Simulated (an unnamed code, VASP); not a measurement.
# TiSiSe3S (1T-SiSe2 under 1T-TiSSe, AA'): VASP beside the unnamed code

One calculation is typed for both programs; each brings its own data sets. How far apart do they land? Of the first pair: The structure shown is the start of the unnamed-code relaxation below; VASP solves that cell, so the two are compared at the walk's first step.

Program: the unnamed code. Level of theory: plane waves, with VASP 6.6.1 beside it; PBE with D3(BJ). Results are calculated unless marked as measured.

## (1) The starting structure

The cell holds 6 atoms: 3 Se, 1 Si, 1 Ti and 1 S. Its edges and angles: a = 3.493 Å, b = 3.493 Å, c = 40.126 Å, α = 90.0°, β = 90.0°, γ = 120.0°. Vacuum lies along c. The height across the vacuum is the one that the program set for its solve, not the one typed.

## (2) the unnamed code: relaxation, PBE with D3(BJ)

The unnamed code runs on its default PAW (the set named soft_2) files.

The two programs are compared at the cell with which this relaxation starts, whose forces are those of its first step.

The input, input.yaml:

```yaml
crystal:
  lattice:
    - [3.4925, 0.0, 0.0]
    - [-1.74625, 3.0245937227, 0.0]
    - [0.0, 0.0, 26.1628612283]
  atoms:
    - { symbol: Se, position: [0.6666666667, 0.3333333333, 0.3439990726] }
    - { symbol: Si, position: [0.0, 0.0, 0.3785528197] }
    - { symbol: Se, position: [0.3333333333, 0.6666666667, 0.4131065667] }
    - { symbol: Se, position: [0.6666666667, 0.3333333333, 0.5315951362] }
    - { symbol: Ti, position: [0.3333333333, 0.6666666667, 0.5983514835] }
    - { symbol: S, position: [0.0, 0.0, 0.6560009274] }
  periodic: [true, true, false]
kpoints:
  mp_grid: { grid: [12, 12, 1] }
hamiltonian:
  xc: pbe
  dispersion: d3bj
scf:
  occupations: { method: fermi_dirac, width: 0.05 }
  convergence: { dr2_threshold: 1.0e-09 }
relax:
  f_tol: 0.004
  max_steps: 90
  cell: {}
output:
  write_potential: true
  write_density: true
  volumetric_format: npy
```

Started as:

```bash
dft run input.yaml --threads 4 --pin off --max-ram 6144MiB --backend cpu --events-out ev --progress --plain --runs-dir out
```

Numbers of over 12 decimals in the logs are rounded to 6 here.

Log:

```text
Warning: crystal.periodic: the lattice vector that does not repeat stood 0.000° off the slab's normal, 26.163 Å along it as the deck builds it. The run solves the slab on a vector along the normal, 40.126 Å long, with every atom where it was (on the deck's vector they left 18.00 Å outside them, and the widest stretch free of ions among them is 3.10 Å). A fractional position that the run reports is one of the run's ce [...]
Warning: relax.cell: scf.convergence.dr2_threshold = 1e-9 eV is looser than the 1.81879068281e-10 eV advised for a relaxation that steers and ends on the stress (1e-10 eV for each atom of the cell: 6, times the square of relax.cell.stress_2d_tol = 0.05 N/m over 18.2 Å (the atoms' height at the walk's start and 5 Å past either face), 2.753e-2 GPa, over a crystal's default 0.05). What an SCF threshold leaves in a stress goes as its square root, and in the free energy as the threshold itself, and one threshold admits the most on a small cell: [figures from the program's tests cut] Set scf.convergence.dr2_threshold to 1.81879068281e-10 eV or tighter. [rest of the remark cut]
crystal.periodic: the lattice vector that does not repeat stood 0.000° off the slab's normal, 26.163 Å along it as the deck builds it. The run solves the slab on a vector along the normal, 40.126 Å long, with every atom where it was (on the deck's vector they left 18.00 Å outside them, and the widest stretch free of ions among them is 3.10 Å). A fractional position that the run reports is one of the run's cell, which [...]
Engine: dft, aarch64-unknown-linux-gnu
Pseudopotentials: kind: paw
Pseudopotential: Se, paw, valence charge 16, recommended cutoff 420 eV (normal), Se.paw
Pseudopotential: Si, paw, valence charge 4, recommended cutoff 420 eV (normal), Si.paw
Pseudopotential: Ti, paw, valence charge 12, recommended cutoff 420 eV (normal), Ti.paw
Pseudopotential: S, paw, valence charge 6, recommended cutoff 420 eV (normal), S.paw
Functional definition: PBE
  parameter kappa = 0.804
  parameter beta = 0.066725
  exchange = pbe_x(kappa = kappa, mu = beta*pi^2/3)
[...]
Initial wavefunctions: pseudopotential atomic-orbital guess (no wavefunctions were taken with the density)
iter 1 solved again at ethr=1.11e-6 eV; its pass at ethr=3.10e-3 eV (dr2=7.75e-4 eV) is discarded
SCF iter   1: F=—  HF=-20451.365227 eV  |F-HF|=—  |Δ(HF+E_count)|=         —  Δρ=7.95e-6  dr2=7.28e-8  ethr=1.11e-6  ⟨swp⟩=5.3  Hψ=7372  notcnv=0
eigensolver tolerance schedule: the retry pair's looser diagonalisation over-reported the residual by 10655.17 of it (diagonalisation noise at an unbounded share of the residual, at the tolerance the schedule requests for it); recorded, not acted on — ethr = c·dr2/N_el stays at c = 1.0e-1
preconditioner: auto → LDOS  [metal: Δε(μ)=0.119 eV  Ē_g=7.956 eV  σ=0.050 eV  W_gap=0.45  n_scr=24 (ndim 8)  ℏωp=10.3 eV  f_vac=0.689  D(μ)=0.74/eV (n_scr^D=6)  β→1.0]
SCF iter   2: F=—  HF=-20451.365120 eV  |F-HF|=—  |Δ(HF+E_count)|=   1.07e-4  Δρ=4.74e-6  dr2=4.28e-7  ethr=1.04e-10  ⟨swp⟩=5.7  Hψ=2833  notcnv=0
SCF iter   3: F=—  HF=-20451.365120 eV  |F-HF|=—  |Δ(HF+E_count)|=   7.78e-8  Δρ=3.31e-6  dr2=2.45e-7  ethr=1.04e-10  ⟨swp⟩=3.9  Hψ=1756  notcnv=0
SCF iter   4: F=—  HF=-20451.365120 eV  |F-HF|=—  |Δ(HF+E_count)|=   3.63e-8  Δρ=9.31e-7  dr2=1.12e-8  ethr=1.04e-10  ⟨swp⟩=3.1  Hψ=1338  notcnv=0
SCF iter   5: F=—  HF=-20451.365120 eV  |F-HF|=—  |Δ(HF+E_count)|=  2.55e-11  Δρ=4.44e-7  dr2=5.55e-9  ethr=1.60e-11  ⟨swp⟩=2.9  Hψ=1321  notcnv=0
SCF iter   6: F=-20451.365120 eV  HF=-20451.365120 eV  |F-HF|=3.64e-12  |Δ(HF+E_count)|=  4.00e-11  Δρ=2.03e-7  dr2=3.52e-10  ethr=1.43e-12  ⟨swp⟩=13.5  Hψ=6517  notcnv=0
SCF 8 converged in 6 iterations: F = -20451.365120 eV  dr2 = 3.52e-10
relax step   8: F+E_penalty+E_count = -20451.36511988 eV  Δ(F+E_penalty+E_count) = +2.065e-4 eV  max|allowed force component| = 3.523e-3 eV/Å  Δτ_max = 0.0000 Å  P = +0.006 N/m  Ω = 414.434 Å³  fix = [c, alpha, beta]  reactions: c +0.000 N/m  stress off target by 5.58e-3 N/m on what of the cell is left free  SCF on the basis re-selected at this cell (its energy is not comparable with the rows above)  (6 SCF iters)
basis re-selected at this cell: Δ(F+E_penalty+E_count) = +2.065e-4 eV, ΔP = -0.003 N/m vs the last step (what re-selecting the basis moved, of the pressure what is left beyond the Pulay correction that the steps carried, after the strain that the cell walked since its last selection, with what the two solves' SCF thresholds leave and, on support functions, any second-order correction that the steps lacked; it is no m [...]
WARN: The output density's exchange-correlation potential varies sharply where the density is thin. Do not read a vacuum level from v_tot or v_xc, or from such a field of the output density. On a cell that repeats whose density bears no net charge and no dipole along the vacuum's axis use v_es (v_loc + v_h of the components); under efield.dipole_correction with no amplitude use v_es + v_field, which holds any externa [...]
SCF converged after 6 iterations
Free energy (F): -20451.365120 eV
Harris-Foulkes:  -20451.365120 eV  (|F-HF|=3.64e-12)
Internal energy: -20451.358836 eV  (E = F + TS)
E sigma→0 (E₀):  -20451.361978 eV
Entropy (-TS):   -0.006284 eV (-1.047 meV/atom)
Fermi energy:    -5.430188 eV
--- Per-component energies (eV) ---
  E_band       = -2295.908510
  E_kinetic    = 779.455399
  E_local      = -284800.298062  (includes V_loc(G=0)·N_el)
  E_nonlocal   = -1728.926269
  E_hartree    = 141763.491356
  E_xc         = -565.101064
  E_vxc        = -554.352190  (∫ρ·V_xc dr)
  E_paw        = -7892.757565  (= ΣΔE_a)
  E_vpaw       = 481.229712  (= ΣTr[D̂ρ^β])
  E_aug_tail   = -0.001682  (compensation charges beyond the density's cutoff)
  E_ewald      = 131994.784952
  E_disp       = -2.005902  (pairwise vdW)
  E_smearing   = -0.006284  (= −TS)
  E_closure    = 0.000000  (closes the sum)
  Σ components = -20451.365120   (vs F -20451.365120, Δ=0.00e0)
--- Forces (eV/Å), atoms counted from 1 ---
  atom   1  Se    -0.00000000    -0.00000000    -0.00352351
  atom   2  Si     0.00000000     0.00000000     0.00102662
  atom   3  Se     0.00000000     0.00000000     0.00216442
  atom   4  Se     0.00000000    -0.00000000    -0.00065404
  atom   5  Ti     0.00000000     0.00000000     0.00103438
  atom   6  S      0.00000000     0.00000000    -0.00004977
  max |Σ_I F_I| component: 1.89e-6 eV/Å
--- 2D stress c σ (N/m, compression-positive) ---
        0.005581       0.000000       0.000000
        0.000000       0.005581      -0.000000
        0.000000      -0.000000       0.000000
  P = ½ c Tr σ = 0.0056 N/m
--- Band table (eV; the first three rows and the last of 19) ---
  k-point 0: bands = ["-63.0293", "-52.7758", "-52.7758", "-52.7585", "-52.7585", "-52.7443", "-52.7443", "-52.7333", "-52.7231", "-52.7231", "-52.7107", "-52.6086", "-52.6086", "-52.5814", "-52.5814", "-52.5688", "-39.2602", "-39.2345", "-39.2345", "-20.8492", "-19.1809", "-18.8274", "-18.0641", "-11.9135", "-10.0763", "-8.0982", "-8.0982", "-7.7133", "-6.3904", "-6.1018", "-6.1018", "-5.9289", "-5.9289", "-5.0498", "-5.0498", "-4.9626", "-4.9626", "-4.3824", "-2.9889", "-1.9305", "-1.8371", "-1.8371"]
  k-point 1: bands = ["-63.0287", "-52.7758", "-52.7756", "-52.7585", "-52.7584", "-52.7444", "-52.7444", "-52.7332", "-52.7232", "-52.7231", "-52.7106", "-52.6086", "-52.6084", "-52.5815", "-52.5814", "-52.5687", "-39.2587", "-39.2422", "-39.2363", "-20.7558", "-19.1023", "-18.7611", "-18.0322", "-11.8724", "-9.9925", "-8.4056", "-8.0777", "-7.5604", "-7.1485", "-6.6059", "-6.4109", "-6.1404", "-5.8613", "-5.6644", "-5.5379", "-4.7871", "-4.4909", "-4.1499", "-2.5516", "-2.1451", "-1.9106", "-1.5939"]
  k-point 2: bands = ["-63.0268", "-52.7758", "-52.7752", "-52.7585", "-52.7579", "-52.7446", "-52.7444", "-52.7330", "-52.7233", "-52.7231", "-52.7104", "-52.6085", "-52.6080", "-52.5816", "-52.5815", "-52.5685", "-39.2635", "-39.2540", "-39.2410", "-20.4800", "-18.8774", "-18.5732", "-17.9432", "-11.8044", "-9.7715", "-8.9163", "-8.6761", "-8.0342", "-7.4447", "-7.3034", "-7.2382", "-6.9477", "-6.1392", "-6.0233", "-5.6259", "-4.8790", "-4.1119", "-3.9011", "-2.8558", "-2.5974", "-2.0412", "-1.1974"]
  k-point 18: bands = ["-63.0180", "-52.7746", "-52.7743", "-52.7573", "-52.7571", "-52.7450", "-52.7449", "-52.7320", "-52.7237", "-52.7236", "-52.7093", "-52.6072", "-52.6071", "-52.5821", "-52.5817", "-52.5675", "-39.3155", "-39.3113", "-39.2331", "-17.9471", "-17.9141", "-17.5262", "-17.4265", "-13.9094", "-10.5984", "-10.5950", "-10.1846", "-9.7101", "-9.5176", "-9.4613", "-8.2671", "-7.9166", "-7.8730", "-6.9615", "-6.9238", "-4.2793", "-4.0002", "-3.9978", "-3.5979", "-2.4729", "-2.2034", "-0.2893"]
  the weakly bound empty levels are not read free of the cell's end (no_gap_told)
--- Relaxed structure (7 steps of the walk, 7 accepted, 1 SCFs on fresh bases) ---
  F+E_penalty+E_count = -20451.36511988 eV   max|allowed force component| = 3.523e-3 eV/Å   (the final SCF, on the basis selected at the relaxed cell)
  cell:  # Å, volume = 414.4335 Å³
    - [3.453430, 0.0, 0]
    - [-1.726715, 2.990758, 0]
    - [0, 0, 40.125722]
  atoms:
    - { symbol: Se, position: [0.666667, 0.333333, 0.205895] }
    - { symbol: Si, position: [-7.364421775855504e-18, 0, 0.241825] }
    - { symbol: Se, position: [0.333333, 0.666667, 0.277698] }
    - { symbol: Se, position: [0.666667, 0.333333, 0.355120] }
    - { symbol: Ti, position: [0.333333, 0.666667, 0.395468] }
    - { symbol: S, position: [1.7949255869140108e-18, 0, 0.428946] }
```

The job ended after 2.7 min (4 threads of Arm Neoverse N1, shared host).

## (3) VASP: single point, PBE with D3(BJ), start cell, pair 1

The same cell, functional, mesh and smearing now go to VASP, with its own data sets.

Lines of VASP's logs that name or quote its potential files are left out.

The input, INCAR:

```
SYSTEM = TiSiSe3S
PREC = Accurate
ENCUT = 400
EDIFF = 1E-06
NELM = 120
ISMEAR = -1
SIGMA = 0.05
LREAL = .FALSE.
ALGO = Normal
GGA = PE
IVDW = 12
NBANDS = 26
LASPH = .TRUE.
LORBIT = 11
LWAVE = .FALSE.
LCHARG = .FALSE.
ISIF = 2
LDIPOL = .TRUE.
IDIPOL = 3
DIPOL = 0.5 0.5 0.317
LVHAR = .TRUE.
GGA_COMPAT = .FALSE.
NELMDL = -8
KPAR = 2
```

The input, POSCAR:

```
TiSiSe3S
1.0
    3.4925000000      0.0000000000      0.0000000000
   -1.7462500000      3.0245940000      0.0000000000
    0.0000000000      0.0000000000     40.1257220000
Se Si Ti S
3 1 1 1
Direct
    0.6666666667      0.3333333333      0.2242950295
    0.3333333333      0.6666666667      0.2693546549
    0.6666666667      0.3333333333      0.3466118317
    0.0000000000      0.0000000000      0.2468248422
    0.3333333333      0.6666666667      0.3901384503
    0.0000000000      0.0000000000      0.4277271572
```

The input, KPOINTS:

```
Automatic mesh
0
Gamma
12 12 1
0 0 0
```

The projector-augmented-wave data sets are Se, Si, Ti_sv and S (PBE family, release 64).

Started as:

```bash
mpirun -np 2 vasp_std
```

Log:

```text
[banner, memory and clock lines left out]
running    2 mpi-ranks, on    1 nodes
 distrk:  each k-point on    1 cores,    2 groups
 distr:  one band on    1 cores,    1 groups

 POSCAR found type information on POSCAR SeSiTiS
 POSCAR found :  4 types and       6 ions
 LDA part: xc-table for (Slater+PW92), standard interpolation
 POSCAR, INCAR and KPOINTS ok, starting setup
 FFT: planning ... GRIDC
 FFT: planning ... GRID_SOFT
 FFT: planning ... GRID
 WAVECAR not read
 entering main loop
       N       E                     dE             d eps       ncg     rms          rms(c)
DAV:   1     0.307942953613E+03    0.30794E+03   -0.14690E+04  1164   0.974E+02
DAV:   2     0.116026038700E+02   -0.29634E+03   -0.29125E+03  1384   0.252E+02
DAV:   3    -0.297899820042E+02   -0.41393E+02   -0.40986E+02  1466   0.924E+01
DAV:   4    -0.322894119041E+02   -0.24994E+01   -0.24941E+01  1528   0.210E+01
DAV:   5    -0.324764820629E+02   -0.18707E+00   -0.18705E+00  1456   0.353E+00
DAV:   6    -0.324780634875E+02   -0.15814E-02   -0.15814E-02  1456   0.502E-01
DAV:   7    -0.324781023924E+02   -0.38905E-04   -0.38905E-04  1544   0.719E-02
DAV:   8    -0.324781029652E+02   -0.57282E-06   -0.57233E-06  1424   0.911E-03    0.165E+01
DAV:   9    -0.326821289151E+02   -0.20403E+00   -0.65796E+01  1426   0.360E+01    0.222E+01
DAV:  10    -0.335865648015E+02   -0.90444E+00   -0.21897E+02  1560   0.547E+01    0.134E+01
DAV:  11    -0.298061083668E+02    0.37805E+01   -0.12279E+02  1480   0.221E+01    0.900E+00
DAV:  12    -0.284512163871E+02    0.13549E+01   -0.48367E+00  1264   0.132E+01    0.321E+00
DAV:  13    -0.283144595049E+02    0.13676E+00   -0.97819E-01  1488   0.463E+00    0.159E+00
DAV:  14    -0.282932969416E+02    0.21163E-01   -0.70875E-02  1282   0.145E+00    0.116E+00
[...]
DAV:  26    -0.282777302415E+02   -0.25711E-04   -0.26174E-06   940   0.810E-03    0.691E-03
DAV:  27    -0.282777404179E+02   -0.10176E-04   -0.12017E-06   678   0.633E-03    0.425E-03
DAV:  28    -0.282777584378E+02   -0.18020E-04   -0.15384E-06   776   0.530E-03    0.144E-03
DAV:  29    -0.282777635300E+02   -0.50922E-05   -0.23311E-07   526   0.272E-03    0.150E-03
DAV:  30    -0.282777683854E+02   -0.48554E-05   -0.79016E-08   548   0.137E-03    0.153E-03
DAV:  31    -0.282777743208E+02   -0.59355E-05   -0.23916E-07   598   0.280E-03    0.439E-04
DAV:  32    -0.282777768891E+02   -0.25682E-05   -0.10916E-07   546   0.151E-03    0.633E-04
DAV:  33    -0.282777773612E+02   -0.47206E-06   -0.19167E-08   516   0.835E-04
   1 F= -.30340410E+02 E0= -.30334012E+02  d E =-.127966E-01
```

Hardware: 2 MPI ranks of Intel Xeon Platinum 8375C at 2.90GHz (Ice Lake), shared host.

(Part 1 of 2 ends here.)

[Lines on the potential files, build, host, timing and source positions are cut from VASP's logs without a mark.]

[Logs are printed without paths, hosts, clocks, repeated set-up lines and the standing remarks that a program may print on its own settings, such as how far it seeks lower states.]

[Hosts, paths, dates, database ids (printed as entryN), source tags and the programs' standing remarks are cut or masked in the printed files.]

[VASP runs that did not converge can be left out without a line of their own.]
